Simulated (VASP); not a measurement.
# TeWSe: single point with PBEsol

TeWSe, a slab with vacuum:

```
Se W Te
1.0
     3.41127    0.00000    0.00000
    -1.70564    2.95425    0.00000
     0.00000    0.00000   25.32000
Se W Te
1 1 1
Direct
  0.00000 0.00000 0.56611
  0.33333 0.66667 0.62944
  0.00000 0.00000 0.70257
```

The cell was built by a generator and needn't be a form met in nature.

```json
{
  "Program": "VASP 6.6.1",
  "Task": "single point",
  "Functional": "PBEsol",
  "Potentials or basis": "VASP PAW PBE potentials, release 64 (Se, W_sv, Te)",
  "Cutoff": "520 eV",
  "k mesh": "12 × 12 × 1",
  "Occupations": "gaussian, width 0.04 eV",
  "Spin": "no spin polarisation",
  "Dipole correction": "yes",
  "Further INCAR settings": "ALGO = Fast; EDIFF = 1e-07; NBANDS = 20"
}
```

- Largest force: 0.124 eV/Å
- Band gap on the k mesh: 1.37 eV, direct

Forces on the atoms (eV/Å):
```
Se   0.000  0.000 -0.124
W    0.000  0.000  0.022
Te   0.000  0.000  0.101
```

Levels at points of the mesh, in eV from the valence-band top:
```tsv
k point	band 9	band 10	band 11	band 12	band 13	band 14	band 15	band 16	band 17	band 18
(0.00, 0.00, 0.00)	-2.26	-2.19	-0.87	-0.87	-0.15	2.96	2.96	3.76	3.76	4.03
(0.50, 0.00, 0.00)	-3.85	-2.77	-1.89	-0.88	-0.58	2.15	2.36	3.24	4.15	4.35
```

Run time: 2.5 min on 1 thread of Intel(R) Xeon(R) 6975P-C (Granite Rapids), with other jobs on the host, peak memory 0.43 GiB.

Caveat: the PAW data sets were made with another functional, which shifts forces and pressure a little; spin-orbit coupling is left out, which moves the levels of the heavy elements.
